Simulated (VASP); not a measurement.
Method: PBE GGA, VASP's PBE PAW potentials (set 64) (plane waves; VASP).

VASP input:

**KPOINTS**
```
Automatic mesh
0
Gamma
6 6 6
0 0 0
```

### POSCAR
```
Li2Se
2.9966160
  0.0000000000   1.0000001119   1.0000001119
  1.0000001119   0.0000000000   1.0000001119
  1.0000001119   1.0000001119   0.0000000000
Li Se
2 1
direct
  0.7500000000   0.7500000000   0.7500000000
  0.2500000000   0.2500000000   0.2500000000
  0.0000000000   0.0000000000   1.0000000000
```

**INCAR**
```
GGA=PE
ENCUT=500   # plane-wave cut-off (eV)
LMAXMIX=4   # l cut-off of mixed one-centre charges
ALGO=Normal
SIGMA=0.05
LCHARG=.False.
LASPH=.True.   # aspherical one-centre terms
LREAL=.False.   # projection in real space or not
PREC=Accurate
EDIFF=1E-6
ISMEAR=0   # Gaussian
NELM=100
LWAVE=.True.
SYSTEM=Li2Se
```

POTCAR, in this order: Li_sv Se (PBE.64 set). Program: vasp_std.

What VASP printed:

**OSZICAR**
```
       N       E                     dE             d eps       ncg     rms          rms(c)
DAV:   1     0.363909454041E+02    0.36391E+02   -0.56212E+03   320   0.113E+03
DAV:   2    -0.451987967956E+01   -0.40911E+02   -0.38947E+02   386   0.185E+02
DAV:   3    -0.111167465703E+02   -0.65969E+01   -0.65785E+01   578   0.537E+01
DAV:   4    -0.113106317647E+02   -0.19389E+00   -0.19381E+00   446   0.124E+01
DAV:   5    -0.113148652236E+02   -0.42335E-02   -0.42332E-02   484   0.139E+00    0.274E+00
DAV:   6    -0.111382303077E+02    0.17663E+00   -0.32051E-01   346   0.250E+00    0.172E+00
DAV:   7    -0.111248403507E+02    0.13390E-01   -0.15859E-01   430   0.192E+00    0.733E-01
DAV:   8    -0.111324989878E+02   -0.76586E-02   -0.19903E-02   392   0.100E+00    0.199E-01
DAV:   9    -0.111326046911E+02   -0.10570E-03   -0.12808E-03   456   0.213E-01    0.103E-01
DAV:  10    -0.111329455312E+02   -0.34084E-03   -0.63099E-04   344   0.156E-01    0.422E-02
DAV:  11    -0.111329476215E+02   -0.20903E-05   -0.27240E-05   418   0.367E-02    0.106E-02
DAV:  12    -0.111329536297E+02   -0.60082E-05   -0.95817E-06   354   0.206E-02    0.398E-03
DAV:  13    -0.111329532251E+02    0.40465E-06   -0.25692E-07   336   0.514E-03
   1 F= -.11132953E+02 E0= -.11132953E+02  d E =-.214976E-12
```

OUTCAR:
```
------------------------ aborting loop because EDIFF is reached ----------------------------------------
  FORCE on cell =-STRESS in cart. coord.  units (eV):
  Direction    XX          YY          ZZ          XY          YZ          ZX
  --------------------------------------------------------------------------------------
  Total        0.0525141      0.0525141      0.0525141      0.0000000      0.0000000      0.0000000
  in kB        1.5633735      1.5633735      1.5633735      0.0000000      0.0000000      0.0000000
  external PRESSURE =       1.5633735 kB  Pullay stress =       0.0000000 kB
  volume of cell :       53.82
      direct lattice vectors                 reciprocal lattice vectors
     0.000000000  2.996616335  2.996616335    -0.166854860  0.166854860  0.166854860
     2.996616335  0.000000000  2.996616335     0.166854860 -0.166854860  0.166854860
     2.996616335  2.996616335  0.000000000     0.166854860  0.166854860 -0.166854860
 POSITION                                       TOTAL-FORCE (eV/Angst)
 -----------------------------------------------------------------------------------
      4.49492      4.49492      4.49492         0.000000      0.000000      0.000000
      1.49831      1.49831      1.49831        -0.000000     -0.000000     -0.000000
      0.00000      0.00000      0.00000        -0.000000      0.000000     -0.000000
 -----------------------------------------------------------------------------------
    total drift:                                0.000000     -0.000000      0.000000
  FREE ENERGIE OF THE ION-ELECTRON SYSTEM (eV)
  ---------------------------------------------------
  free  energy   TOTEN  =       -11.1329532251 eV

  energy  without entropy=      -11.1329532251  energy(sigma->0) =      -11.13295323
```
(Selected blocks of OUTCAR.)

**OUTCAR**
```
 val. band max:        1.0310920442   @ k =   0.0000   0.0000   0.0000

 cond. band min:       3.9994644379   @ k =   0.5000   0.5000   0.0000


 Fermi energy:         1.2619783089

 k-point     1 :       0.0000    0.0000    0.0000
  band No.  band energies     occupation
      1     -43.6834      2.00000
      2     -43.6589      2.00000
      3     -10.3715      2.00000
      4       1.0311      2.00000
      5       1.0311      2.00000
      6       1.0311      2.00000
      7       4.4476      0.00000
      8       6.6524      0.00000
      9       6.6524      0.00000
     10       6.6524      0.00000

 k-point     2 :       0.1667    0.0000    0.0000
  band No.  band energies     occupation
      1     -43.6817      2.00000
      2     -43.6604      2.00000
      3     -10.2871      2.00000
      4       0.0052      2.00000
      5       0.8764      2.00000
      6       0.8764      2.00000
      7       5.1735      0.00000
      8       7.0162      0.00000
      9       7.0162      0.00000
     10       7.2941      0.00000

 k-point     3 :       0.3333    0.0000    0.0000
  band No.  band energies     occupation
      1     -43.6769      2.00000
      2     -43.6647      2.00000
      3     -10.1040      2.00000
      4      -1.3474      2.00000
      5       0.6145      2.00000
      6       0.6145      2.00000
      7       5.8942      0.00000
      8       7.1596      0.00000
      9       7.1596      0.00000
     10       8.5047      0.00000

 k-point     4 :       0.5000    0.0000    0.0000
  band No.  band energies     occupation
      1     -43.6707      2.00000
      2     -43.6707      2.00000
      3     -10.0040      2.00000
      4      -1.8870      2.00000
      5       0.5009      2.00000
      6       0.5009      2.00000
      7       6.1695      0.00000
      8       6.9909      0.00000
      9       6.9909      0.00000
     10       8.9976      0.00000

 k-point     5 :       0.1667    0.1667    0.0000
...
```

The structure comes from a computed database's Li2Se entry (Fm-3m); how it stands against other phases isn't given here. It was relaxed first.
